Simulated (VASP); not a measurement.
These are PBE GGA, VASP's PBE PAW potentials (set 64) (plane waves; VASP) values and carry that method's errors.

VASP input:

### KPOINTS
```
K-points
0
gamma
4 4 4
```

INCAR:
```
# general
SYSTEM  = Al4In4As8
PREC    = Accurate
ENCUT   = 400
LREAL   = Auto
LASPH   = .True.

# electronic loop
EDIFF   = 1E-6
NELM    = 100
ALGO    = Normal
LMAXMIX = 4

# smearing
ISMEAR  = 0
SIGMA   = 0.05

# functional
GGA     = PE

# output
LWAVE   = .True.
LCHARG  = .False.
```

POSCAR:
```
Al4In4As8
1
   -0.0009868891     5.9532384605     5.9501962194
    5.9532384605    -0.0009868891     5.9501962194
    5.9522515714     5.9522515714     0.0000000000
Al As In
4 8 4
Direct
  0.0006582077   0.9997780433   0.9997818745
  0.9999809646   0.4999809646   0.0000190354
  0.9999809646   0.4999809646   0.5000190354
  0.4997780433   0.5006582077   0.4997818745
  0.1140540777   0.1357982554   0.1140989120
  0.1140540777   0.1357982554   0.6360487549
  0.1093706127   0.6303289140   0.1301502367
  0.1303289140   0.6093706127   0.6301502367
  0.6421117204   0.1192231983   0.1193325407
  0.6192231983   0.1421117204   0.6193325407
  0.6357982554   0.6140540777   0.1360487549
  0.6357982554   0.6140540777   0.6140989120
  0.0009516444   0.9991374206   0.4999554675
  0.4993868216   0.9993868216   0.0006131784
  0.4993868216   0.9993868216   0.5006131784
  0.4991374206   0.5009516444   0.9999554675
```

POTCAR, in this order: Al As In_d (PBE.64 set). Program: vasp_std.

What VASP printed:

File OUTCAR:
```
 ion  position               nearest neighbor table
   1  0.001  1.000  1.000-   9 2.46   6 2.50   5 2.50   7 2.54
   2  1.000  0.500  0.000-   5 2.51  11 2.51   8 2.54   7 2.54
   3  1.000  0.500  0.500-   6 2.51  12 2.51   7 2.54   8 2.54
   4  0.500  0.501  0.500-  10 2.46  11 2.50  12 2.50   8 2.54
   5  0.114  0.136  0.114-   1 2.50   2 2.51  14 2.65  13 2.65
   6  0.114  0.136  0.636-   1 2.50   3 2.51  15 2.65  13 2.65
   7  0.109  0.630  0.130-   1 2.54   3 2.54   2 2.54  16 2.68
   8  0.130  0.609  0.630-   4 2.54   2 2.54   3 2.54  13 2.68
   9  0.642  0.119  0.119-   1 2.46  15 2.62  14 2.62  16 2.63
  10  0.619  0.142  0.619-   4 2.46  14 2.62  15 2.62  13 2.63
  11  0.636  0.614  0.136-   4 2.50   2 2.51  14 2.65  16 2.65
  12  0.636  0.614  0.614-   4 2.50   3 2.51  15 2.65  16 2.65
  13  0.001  0.999  0.500-  10 2.63   6 2.65   5 2.65   8 2.68
  14  0.499  0.999  0.001-  10 2.62   9 2.62   5 2.65  11 2.65
  15  0.499  0.999  0.501-   9 2.62  10 2.62   6 2.65  12 2.65
  16  0.499  0.501  1.000-   9 2.63  11 2.65  12 2.65   7 2.68
  LATTYP: Found a body centered orthorhombic cell.
 ALAT       =     8.4177548989
 B/A-ratio  =     1.0003316019
 C/A-ratio  =     1.4137252250
 Subroutine PRICEL returns:
 Original cell was already a primitive cell.
 Subroutine GETGRP returns: Found  4 space group operations
The static configuration has the point symmetry C_1h.
 The point group associated with its full space group is C_2v.
The dynamic configuration has the point symmetry C_1h.
 Subroutine INISYM returns: Found  4 space group operations
 Subroutine IBZKPT returns following result:
 Found     18 irreducible k-points:

 Following reciprocal coordinates:
            Coordinates               Weight
  0.000000  0.000000  0.000000      1.000000
  0.250000  0.000000  0.000000      4.000000
  0.500000  0.000000  0.000000      2.000000
  0.250000  0.250000  0.000000      2.000000
  0.500000  0.250000  0.000000      4.000000
 -0.250000  0.250000  0.000000      2.000000
  0.500000  0.500000  0.000000      1.000000
  0.000000  0.000000  0.250000      4.000000
  0.250000  0.000000  0.250000      4.000000
  0.500000 -0.000000  0.250000      8.000000
 -0.250000 -0.000000  0.250000      8.000000
  0.500000  0.500000  0.250000      4.000000
 -0.250000  0.500000  0.250000      4.000000
  0.000000  0.000000  0.500000      2.000000
  0.250000  0.000000  0.500000      8.000000
  0.500000  0.000000  0.500000      2.000000
  0.250000  0.250000  0.500000      2.000000
 -0.250000  0.250000  0.500000      2.000000
   k-points           NKPTS =     18   k-points in BZ     NKDIM =     18   number of bands    NBANDS=     62
   number of dos      NEDOS =    301   number of ions     NIONS =     16
   total plane-waves  NPLWV = 175616
   dimension x,y,z NGX =    56 NGY =   56 NGZ =   56
   dimension x,y,z NGXF=   112 NGYF=  112 NGZF=  112
   ions per type =               4   8   4
   PREC   = accura    normal or accurate (medium, high low for compatibility)
   ISTART =      0    job   : 0-new  1-cont  2-samecut
   ICHARG =      2    charge: 1-file 2-atom 10-const
   ISPIN  =      1    spin polarized calculation?
   LNONCOLLINEAR =      F non collinear calculations
   LSORBIT =      F    spin-orbit coupling
   INIWAV =      1    electr: 0-lowe 1-rand  2-diag
   ENCUT  =  400.0 eV  29.40 Ry    5.42 a.u.  13.73 13.73 13.73*2*pi/ulx,y,z
   NELM   =    100;   NELMIN=  2; NELMDL= -5     # of ELM steps
   EDIFF  = 0.1E-05   stopping-criterion for ELM
   LREAL  =      T    real-space projection
   NLSPLINE    = F    spline interpolate recip. space projectors
   LMAXMIX     =    4 max onsite mixed and CHGCAR
   VOSKOWN=      0    Vosko Wilk Nusair interpolation
   EDIFFG = 0.1E-04   stopping-criterion for IOM
   NSW    =      0    number of steps for IOM
   NBLOCK =      1;   KBLOCK =      1    inner block; outer block
   IBRION =     -1    ionic relax: 0-MD 1-quasi-New 2-CG
...
```

### OSZICAR
```
       N       E                     dE             d eps       ncg     rms          rms(c)
DAV:   1     0.775979839991E+03    0.77598E+03   -0.37097E+04  2232   0.133E+03
DAV:   2     0.461133077104E+02   -0.72987E+03   -0.70841E+03  2300   0.349E+02
DAV:   3    -0.637467597400E+02   -0.10986E+03   -0.10643E+03  2710   0.155E+02
DAV:   4    -0.697966480529E+02   -0.60499E+01   -0.60033E+01  2688   0.370E+01
DAV:   5    -0.700800029591E+02   -0.28335E+00   -0.28276E+00  3314   0.795E+00    0.113E+01
DAV:   6    -0.682379212216E+02    0.18421E+01   -0.38880E+00  2984   0.149E+01    0.637E+00
DAV:   7    -0.680759806639E+02    0.16194E+00   -0.20607E+00  3328   0.504E+00    0.193E+00
DAV:   8    -0.680688390574E+02    0.71416E-02   -0.18792E-01  3154   0.295E+00    0.135E+00
DAV:   9    -0.680754024206E+02   -0.65634E-02   -0.23881E-02  3216   0.130E+00    0.324E-01
DAV:  10    -0.680757961396E+02   -0.39372E-03   -0.89424E-03  3152   0.777E-01    0.128E-01
DAV:  11    -0.680762580484E+02   -0.46191E-03   -0.12352E-03  2730   0.140E-01    0.648E-02
DAV:  12    -0.680763328392E+02   -0.74791E-04   -0.15698E-04  3216   0.601E-02    0.210E-02
DAV:  13    -0.680763371148E+02   -0.42756E-05   -0.14351E-05  2626   0.209E-02    0.898E-03
DAV:  14    -0.680763387297E+02   -0.16149E-05   -0.81395E-06  2228   0.107E-02    0.384E-03
DAV:  15    -0.680763387585E+02   -0.28829E-07   -0.58114E-07  1546   0.496E-03
   1 F= -.68076339E+02 E0= -.68076339E+02  d E =-.106485E-11
```

**OUTCAR**
```
------------------------ aborting loop because EDIFF is reached ----------------------------------------
  FORCE on cell =-STRESS in cart. coord.  units (eV):
  Direction    XX          YY          ZZ          XY          YZ          ZX
  --------------------------------------------------------------------------------------
  Total        0.0739947      0.0739947      0.0613887     -0.0165445      0.0000000     -0.0000000
  in kB        0.2810887      0.2810887      0.2332014     -0.0628487      0.0000000     -0.0000000
  external PRESSURE =       0.2651263 kB  Pullay stress =       0.0000000 kB
  volume of cell :      421.76
      direct lattice vectors                 reciprocal lattice vectors
    -0.000986889  5.953238460  5.950196219    -0.083973980  0.083973980  0.084030842
     5.953238460 -0.000986889  5.950196219     0.083973980 -0.083973980  0.084030842
     5.952251571  5.952251571  0.000000000     0.084001826  0.084001826 -0.084030842
 POSITION                                       TOTAL-FORCE (eV/Angst)
 -----------------------------------------------------------------------------------
     11.90287      5.95389      5.95279        -0.010751      0.010751      0.000351
      2.97563      5.95275      8.92507         0.000000      0.000000      0.011134
      5.95176      8.92887      8.92507         0.000000      0.000000      0.011134
      5.95487      5.94963      5.95279         0.010751     -0.010751      0.000351
      1.48747      1.35800      1.48667         0.006920      0.004330      0.002320
      4.59425      4.46478      1.48667        -0.004330     -0.006920      0.002320
      4.52708      1.42517      4.40136        -0.004579      0.004579      0.000381
      7.37841      4.52609      4.40136         0.004579     -0.004579      0.000381
      1.41943      4.53282      4.53009         0.004120     -0.004120     -0.002968
      4.53184      7.37267      4.53009        -0.004120      0.004120     -0.002968
      4.46478      4.59425      7.43687        -0.006920     -0.004330      0.002320
      7.31025      7.43972      7.43687         0.004330      0.006920      0.002320
      8.92396      2.98054      5.95073        -0.012055      0.012055      0.002969
      5.95275      2.97563      8.91800         0.000000      0.000000     -0.016508
      8.92887      5.95176      8.91800         0.000000      0.000000     -0.016508
      8.93378      8.92298      5.95073         0.012055     -0.012055      0.002969
 -----------------------------------------------------------------------------------
    total drift:                                0.000001      0.000001      0.000665
  FREE ENERGIE OF THE ION-ELECTRON SYSTEM (eV)
  ---------------------------------------------------
  free  energy   TOTEN  =       -68.0763387585 eV

  energy  without entropy=      -68.0763387585  energy(sigma->0) =      -68.07633876
```
(Selected blocks of OUTCAR.)

OUTCAR:
```
 val. band max:        3.8617118007   @ k =   0.0000   0.0000   0.0000

 cond. band min:       4.3259188906   @ k =   0.0000   0.0000   0.0000


 Fermi energy:         4.1030202721

 k-point     1 :       0.0000    0.0000    0.0000
  band No.  band energies     occupation
      1     -10.4305      2.00000
      2     -10.4022      2.00000
      3     -10.3719      2.00000
      4     -10.3484      2.00000
      5     -10.3456      2.00000
      6     -10.3142      2.00000
      7     -10.2792      2.00000
      8     -10.2681      2.00000
      9     -10.2612      2.00000
     10     -10.2611      2.00000
     11     -10.2438      2.00000
     12     -10.2391      2.00000
     13     -10.2268      2.00000
     14     -10.2124      2.00000
     15     -10.2092      2.00000
     16     -10.1906      2.00000
     17     -10.1861      2.00000
     18     -10.1778      2.00000
     19     -10.1739      2.00000
     20     -10.1503      2.00000
     21      -7.7819      2.00000
     22      -6.5285      2.00000
     23      -6.4644      2.00000
     24      -6.4615      2.00000
     25      -6.4161      2.00000
     26      -5.9675      2.00000
     27      -5.9442      2.00000
     28      -5.9229      2.00000
     29      -1.7461      2.00000
     30      -1.7047      2.00000
     31      -1.7011      2.00000
     32      -1.6597      2.00000
     33      -1.6052      2.00000
     34      -1.5731      2.00000
     35      -1.5196      2.00000
     36       1.5566      2.00000
     37       1.5873      2.00000
     38       1.6442      2.00000
     39       1.6460      2.00000
     40       1.7266      2.00000
     41       1.7513      2.00000
     42       2.6783      2.00000
     43       2.7192      2.00000
     44       2.7782      2.00000
     45       2.8926      2.00000
     46       2.9703      2.00000
     47       3.0822      2.00000
     48       3.1524      2.00000
     49       3.1669      2.00000
     50       3.7462      2.00000
     51       3.8322      2.00000
...
```

Unless said otherwise, spin-orbit coupling is left out, though it shifts the bands of the heavy elements here.
